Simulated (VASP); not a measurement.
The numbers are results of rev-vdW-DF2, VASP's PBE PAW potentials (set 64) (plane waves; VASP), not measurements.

The input files of a VASP run:

**INCAR**
```
SYSTEM=GaP
PREC=Accurate; ENCUT=520; LREAL=.FALSE.
LASPH=.TRUE.
EDIFF=1E-7; NELM=100; ALGO=Normal
LMAXMIX=4
ISMEAR=0; SIGMA=0.05
GGA=MK; LUSE_VDW=.TRUE.; AGGAC=0.0
PARAM1=0.1234568; PARAM2=0.7114; ZAB_VDW=-1.8867
ISIF=2
LWAVE=.FALSE.; LCHARG=.FALSE.
```

**POSCAR**
```
GaP
1.0
  0.0000000000   2.6823999570   2.6823999570
  2.6823999570   0.0000000000   2.6823999570
  2.6823999570   2.6823999570   0.0000000000
Ga P
1 1
Cart
  0.0000000000   0.0000000000   0.0000000000
  1.3411999785   1.3411999785   1.3411999785
```

File KPOINTS:
```
Automatic mesh
0
Gamma
8 8 8
0 0 0
```

POTCAR, in this order: Ga_d P (PBE.64 set). Program: vasp_std.

Output

File OUTCAR:
```
 ion  position               nearest neighbor table
   1  0.000  0.000  0.000-   2 2.32   2 2.32   2 2.32   2 2.32
   2  0.250  0.250  0.250-   1 2.32   1 2.32   1 2.32   1 2.32
  LATTYP: Found a face centered cubic cell.
 ALAT       =     5.3647999140
 Subroutine PRICEL returns:
 Original cell was already a primitive cell.
 Subroutine GETGRP returns: Found 24 space group operations
The static configuration has the point symmetry T_d .
The dynamic configuration has the point symmetry T_d .
 Subroutine INISYM returns: Found 24 space group operations
 Subroutine IBZKPT returns following result:
 Found     29 irreducible k-points:

 Following reciprocal coordinates:
            Coordinates               Weight
  0.000000  0.000000  0.000000      1.000000
  0.125000  0.000000  0.000000      8.000000
  0.250000  0.000000  0.000000      8.000000
  0.375000  0.000000  0.000000      8.000000
  0.500000  0.000000  0.000000      4.000000
  0.125000  0.125000  0.000000      6.000000
  0.250000  0.125000  0.000000     24.000000
  0.375000  0.125000  0.000000     24.000000
  0.500000  0.125000  0.000000     24.000000
 -0.375000  0.125000  0.000000     24.000000
 -0.250000  0.125000  0.000000     24.000000
 -0.125000  0.125000  0.000000     12.000000
  0.250000  0.250000  0.000000      6.000000
  0.375000  0.250000  0.000000     24.000000
  0.500000  0.250000  0.000000     24.000000
 -0.375000  0.250000  0.000000     24.000000
 -0.250000  0.250000  0.000000     12.000000
  0.375000  0.375000  0.000000      6.000000
  0.500000  0.375000  0.000000     24.000000
 -0.375000  0.375000  0.000000     12.000000
  0.500000  0.500000  0.000000      3.000000
  0.375000  0.250000  0.125000     24.000000
  0.500000  0.250000  0.125000     48.000000
 -0.375000  0.250000  0.125000     24.000000
  0.500000  0.375000  0.125000     24.000000
 -0.375000  0.375000  0.125000     48.000000
 -0.250000  0.375000  0.125000     24.000000
 -0.375000  0.500000  0.125000     12.000000
 -0.250000  0.500000  0.250000      6.000000
   k-points           NKPTS =     29   k-points in BZ     NKDIM =     29   number of bands    NBANDS=     13
   number of dos      NEDOS =    301   number of ions     NIONS =      2
   total plane-waves  NPLWV =  21952
   dimension x,y,z NGX =    28 NGY =   28 NGZ =   28
   dimension x,y,z NGXF=    56 NGYF=   56 NGZF=   56
   ions per type =               1   1
   PREC   = accura    normal or accurate (medium, high low for compatibility)
   ISTART =      0    job   : 0-new  1-cont  2-samecut
   ICHARG =      2    charge: 1-file 2-atom 10-const
   ISPIN  =      1    spin polarized calculation?
   LNONCOLLINEAR =      F non collinear calculations
   LSORBIT =      F    spin-orbit coupling
   INIWAV =      1    electr: 0-lowe 1-rand  2-diag
   ENCUT  =  520.0 eV  38.22 Ry    6.18 a.u.   7.05  7.05  7.05*2*pi/ulx,y,z
   NELM   =    100;   NELMIN=  2; NELMDL= -5     # of ELM steps
   EDIFF  = 0.1E-06   stopping-criterion for ELM
   LREAL  =      F    real-space projection
   NLSPLINE    = F    spline interpolate recip. space projectors
   LMAXMIX     =    4 max onsite mixed and CHGCAR
   VOSKOWN=      0    Vosko Wilk Nusair interpolation
   EDIFFG = 0.1E-05   stopping-criterion for IOM
   NSW    =      0    number of steps for IOM
   NBLOCK =      1;   KBLOCK =      1    inner block; outer block
   IBRION =     -1    ionic relax: 0-MD 1-quasi-New 2-CG
   NFREE  =      0    steps in history (QN), initial steepest desc. (CG)
   ISIF   =      2    stress and relaxation
   ISYM   =      2    0-nonsym 1-usesym 2-fastsym
   TEIN   =    0.0    initial temperature
   TEBEG  =    0.0;   TEEND  =   0.0 temperature during run
   SMASS  =  -3.00    Nose mass-parameter (am)
...
```

OSZICAR:
```
       N       E                     dE             d eps       ncg     rms          rms(c)
DAV:   1     0.824558025460E+02    0.82456E+02   -0.94882E+03   778   0.202E+03
DAV:   2     0.802809921262E+00   -0.81653E+02   -0.78744E+02   824   0.330E+02
DAV:   3    -0.509272041720E+01   -0.58955E+01   -0.58688E+01   944   0.741E+01
DAV:   4    -0.520341456217E+01   -0.11069E+00   -0.11063E+00   894   0.108E+01
DAV:   5    -0.520614867256E+01   -0.27341E-02   -0.27340E-02   938   0.147E+00    0.407E+00
DAV:   6    -0.495475110983E+01    0.25140E+00   -0.46618E-01  1123   0.129E+01    0.268E+00
DAV:   7    -0.492193584586E+01    0.32815E-01   -0.12358E-01   927   0.260E+00    0.111E+00
DAV:   8    -0.492043880306E+01    0.14970E-02   -0.13040E-02   905   0.176E+00    0.175E-01
DAV:   9    -0.492052629537E+01   -0.87492E-04   -0.13321E-03   968   0.678E-01    0.648E-02
DAV:  10    -0.492054718382E+01   -0.20888E-04   -0.87313E-05  1073   0.101E-01    0.274E-02
DAV:  11    -0.492057131064E+01   -0.24127E-04   -0.25634E-05   774   0.587E-02    0.332E-03
DAV:  12    -0.492057126325E+01    0.47391E-07   -0.14280E-06  1028   0.198E-02    0.339E-03
DAV:  13    -0.492057143429E+01   -0.17104E-06   -0.32937E-07   793   0.534E-03    0.130E-03
DAV:  14    -0.492057139449E+01    0.39800E-07   -0.25193E-08   462   0.245E-03
   1 F= -.49205714E+01 E0= -.49205714E+01  d E =-.406186E-11
```

OUTCAR:
```
------------------------ aborting loop because EDIFF is reached ----------------------------------------
  FORCE on cell =-STRESS in cart. coord.  units (eV):
  Direction    XX          YY          ZZ          XY          YZ          ZX
  --------------------------------------------------------------------------------------
  Total        1.3615077      1.3615077      1.3615077     -0.0000000      0.0000000      0.0000000
  in kB       56.5106212     56.5106212     56.5106212     -0.0000000      0.0000000      0.0000000
  external PRESSURE =      56.5106212 kB  Pullay stress =       0.0000000 kB
  volume of cell :       38.60
      direct lattice vectors                 reciprocal lattice vectors
     0.000000000  2.682399957  2.682399957    -0.186400242  0.186400242  0.186400242
     2.682399957  0.000000000  2.682399957     0.186400242 -0.186400242  0.186400242
     2.682399957  2.682399957  0.000000000     0.186400242  0.186400242 -0.186400242
  FREE ENERGIE OF THE ION-ELECTRON SYSTEM (eV)
  ---------------------------------------------------
  free  energy   TOTEN  =        -4.9205713945 eV

  energy  without entropy=       -4.9205713945  energy(sigma->0) =       -4.92057139
```
(Selected blocks of OUTCAR.)

**OUTCAR**
```
 val. band max:        5.0743554545   @ k =   0.0000   0.0000   0.0000

 cond. band min:       6.5789546477   @ k =   0.5000   0.5000   0.0000


 Fermi energy:         5.2836491155

 k-point     1 :       0.0000    0.0000    0.0000
  band No.  band energies     occupation
      1      -9.6471      2.00000
      2      -9.6471      2.00000
      3      -9.6471      2.00000
      4      -9.5333      2.00000
      5      -9.5333      2.00000
      6      -7.7928      2.00000
      7       5.0744      2.00000
      8       5.0744      2.00000
      9       5.0744      2.00000
     10       7.2064      0.00000
     11       8.9257      0.00000
     12       8.9257      0.00000
     13       8.9257      0.00000

 k-point     2 :       0.1250    0.0000    0.0000
  band No.  band energies     occupation
      1      -9.6635      2.00000
      2      -9.6416      2.00000
      3      -9.6416      2.00000
      4      -9.5334      2.00000
      5      -9.5334      2.00000
      6      -7.5775      2.00000
      7       3.4159      2.00000
      8       4.8254      2.00000
      9       4.8254      2.00000
     10       7.7159      0.00000
     11       9.2982      0.00000
     12       9.2982      0.00000
     13       9.6230      0.00000

 k-point     3 :       0.2500    0.0000    0.0000
  band No.  band energies     occupation
      1      -9.6988      2.00000
      2      -9.6301      2.00000
      3      -9.6301      2.00000
      4      -9.5319      2.00000
      5      -9.5319      2.00000
      6      -6.9668      2.00000
      7       1.0664      2.00000
      8       4.3631      2.00000
      9       4.3631      2.00000
     10       7.3367      0.00000
     11       9.8215      0.00000
     12       9.8215      0.00000
     13      11.6146      0.00000

 k-point     4 :       0.3750    0.0000    0.0000
  band No.  band energies     occupation
      1      -9.7299      2.00000
      2      -9.6213      2.00000
      3      -9.6213      2.00000
...
```

The compound is GaP in the zinc blende structure. This cell is one point of a volume scan, at 0.94 of the reference volume.
